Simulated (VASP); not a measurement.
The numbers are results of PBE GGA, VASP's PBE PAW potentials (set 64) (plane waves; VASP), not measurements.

A VASP calculation is set up with these files.

**KPOINTS**
```
Automatic mesh
0
Gamma
14 14 14
0 0 0
```

INCAR:
```
# general
SYSTEM  = NbC
PREC    = Accurate
ENCUT   = 600   # plane-wave cut-off (eV)
LREAL   = F   # projection in real space or not
LASPH   = T   # aspherical one-centre terms

# electronic loop
EDIFF   = 1E-7   # SCF stop (eV)
NELM    = 100
ALGO    = Normal   # blocked Davidson
LMAXMIX = 4

# smearing
ISMEAR  = 1   # Methfessel-Paxton
SIGMA   = 0.1   # width (eV)

# functional
GGA     = PE   # PBE

# ions
IBRION  = 2   # conjugate gradients
NSW     = 30   # most ionic steps
ISIF    = 2   # forces and stress, cell fixed
EDIFFG  = -0.01   # ionic stop

# output
LWAVE   = F
LCHARG  = F
```

### POSCAR
```
NbC
1
    0.0168097928     2.2413057009     2.2413057009
    2.2581154937     0.0000000000     2.2581154937
    2.2413057009     2.2413057009     0.0168097928
Nb C
1 1
Direct
  0.0000000000   0.0000000000   0.0000000000
  0.5000000000   0.5000000000   0.5000000000
```

POTCAR, in this order: Nb_sv C (PBE.64 set). Program: vasp_std.

Question: Estimate the energy per atom (σ→0), band gap (on the k-mesh).

Answer: 
| Item | Value |
|---|---|
| energy per atom (σ→0) | -10.272 eV/atom |
| band gap (on the k-mesh) | none (metal, semimetal or under 0.01 eV) |

### OSZICAR
```
...
DAV:   9    -0.205436005959E+02    0.27181E-02   -0.23167E-02 14160   0.120E+00    0.308E-01
DAV:  10    -0.205439537624E+02   -0.35317E-03   -0.14885E-03 15556   0.487E-01    0.118E-01
DAV:  11    -0.205438586201E+02    0.95142E-04   -0.61769E-04 12568   0.184E-01    0.248E-02
DAV:  12    -0.205438583555E+02    0.26457E-06   -0.41301E-05 15740   0.952E-02    0.882E-03
DAV:  13    -0.205438579291E+02    0.42638E-06   -0.14992E-06 15884   0.119E-02    0.626E-03
DAV:  14    -0.205438581364E+02   -0.20733E-06   -0.68294E-07 12804   0.152E-02    0.596E-03
DAV:  15    -0.205438580548E+02    0.81661E-07   -0.56524E-08  7300   0.486E-03
   1 F= -.20543858E+02 E0= -.20543710E+02  d E =-.205439E+02
```

The compound is NbC in the rock salt structure. This cell was strained or had an atom moved on purpose. The electron count is odd and the run is not spin-polarised, which forces a metal.
